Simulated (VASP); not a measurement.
A run of VASP 6.6.1 is set up as follows.

Contents of INCAR:

```
PREC = Accurate ; ENCUT = 520
EDIFF = 1E-6 ; ISMEAR = 0
SIGMA = 0.1 ; LREAL = False
LASPH = True ; NELM = 80
ALGO = Normal ; ISIF = 2
LWAVE = False ; LCHARG = False
GGA = PE ; IVDW = 12
NBANDS = 24
```

The input KPOINTS:

```
regular mesh
0
Gamma
  4 4 6
```

File POSCAR:

```
NaTe4
1.0
    6.2716740000      0.0000000000      0.0000000000
    0.0000000000      6.2716740000      0.0000000000
    0.0000000000      0.0000000000      3.4456506800
Na Te
1 4
Direct
    0.0000000000      0.0000000000      0.5000000000
    0.2500000000      0.7500000000      0.0000000000
    0.2500000000      0.2500000000      0.0000000000
    0.7500000000      0.7500000000      0.0000000000
    0.7500000000      0.2500000000      0.0000000000
```

Potentials or basis: VASP PAW PBE potentials, release 64 (Na_pv, Te).

The run is started by

```sh
$ cat potpaw_PBE.64/Na_pv/POTCAR potpaw_PBE.64/Te/POTCAR > POTCAR
$ mpirun -np 1 vasp_std > vasp.out
```

Question: Predict the largest force.

Answer: 1.486 eV/Å.

Question: Estimate the band gap on the k mesh.

Answer: None (metal or under the smearing width).

Question: Predict the pressure.

Answer: 7.2 GPa.

Stress tensor (GPa, compression positive):
```
5.87 0.00 0.00
0.00 5.87 0.00
0.00 0.00 9.93
```

Caveat: pairwise dispersion overbinds metals, which lowers pressure and volume; forces of over 1 eV/Å show positions far from the minimum, so gaps and moduli don't describe the material at rest. The run has no spin-orbit coupling, so splittings on Te are missing.

Time and hardware: the PBE+D3(BJ) single point behind this (5 atoms in its input) took 60 s (wall time) on one MPI rank of Intel Xeon Platinum 8559C (Emerald Rapids). The host was shared, so the time is rough.
